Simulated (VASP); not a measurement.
A convergence study with VASP on W (bcc): a few settings are varied, all else stays as given below, so the limit is that of these other settings. The cell's lengths are 1 % over those of the tabulated start, so it is off equilibrium.

```
CELL_PARAMETERS angstrom
     -1.59580     1.59580     1.59580
      1.59580    -1.59580     1.59580
      1.59580     1.59580    -1.59580
ATOMIC_POSITIONS crystal
  W  0.00000 0.00000 0.00000
```

Computed with LDA (Ceperley-Alder, Perdew-Zunger), VASP's LDA PAW potentials (set 64) (plane waves; VASP). The last row used: LREAL = Auto, 600 eV cut-off, 14×14×14 Γ-centred mesh, first-order Methfessel-Paxton smearing of 0.10 eV, potentials W_sv.

```tsv
setting	E (eV/atom)	pressure (GPa)	plane waves
ENCUT = 300, LREAL = .FALSE., PREC = Normal	-14.0605	-14.94	202
ENCUT = 400, LREAL = .FALSE., PREC = Normal	-14.0599	-14.14	321
ENCUT = 500, LREAL = .FALSE., PREC = Normal	-14.0598	-14.14	426
ENCUT = 600, LREAL = .FALSE., PREC = Normal	-14.0599	-14.09	559
ENCUT = 500, LREAL = .FALSE., PREC = Accurate	-14.0598	-14.14	426
ENCUT = 600, LREAL = .FALSE., PREC = Accurate	-14.0599	-14.09	559
ENCUT = 300, LREAL = Auto, PREC = Normal	-14.0604	-14.68	202
ENCUT = 400, LREAL = Auto, PREC = Normal	?	?	321
ENCUT = 500, LREAL = Auto, PREC = Normal	-14.0625	-13.86	426
ENCUT = 600, LREAL = Auto, PREC = Normal	-14.0602	-13.73	559
ENCUT = 300, LREAL = Auto, PREC = Accurate	-14.0602	-14.91	202
ENCUT = 400, LREAL = Auto, PREC = Accurate	-14.0606	-14.01	321
ENCUT = 500, LREAL = Auto, PREC = Accurate	-14.0605	-14.16	426
ENCUT = 600, LREAL = Auto, PREC = Accurate	?	?	559
```

With LREAL = Auto the projectors are applied in real space, an approximation whose error doesn't fall smoothly with the cut-off, so the last digits of those rows scatter.

Q: Some entries are withheld; estimate them, to within that scatter.

A: 
- ENCUT = 400, LREAL = Auto, PREC = Normal, E (eV/atom): -14.0603
- ENCUT = 400, LREAL = Auto, PREC = Normal, pressure (GPa): -13.96
- ENCUT = 600, LREAL = Auto, PREC = Accurate, E (eV/atom): -14.0596
- ENCUT = 600, LREAL = Auto, PREC = Accurate, pressure (GPa): -14.03

Left out are rungs that failed or repeat a setting and relaxations that didn't move; long series are thinned to 24 rows.

The compound is W in the bcc structure. The cell was not relaxed at this level.
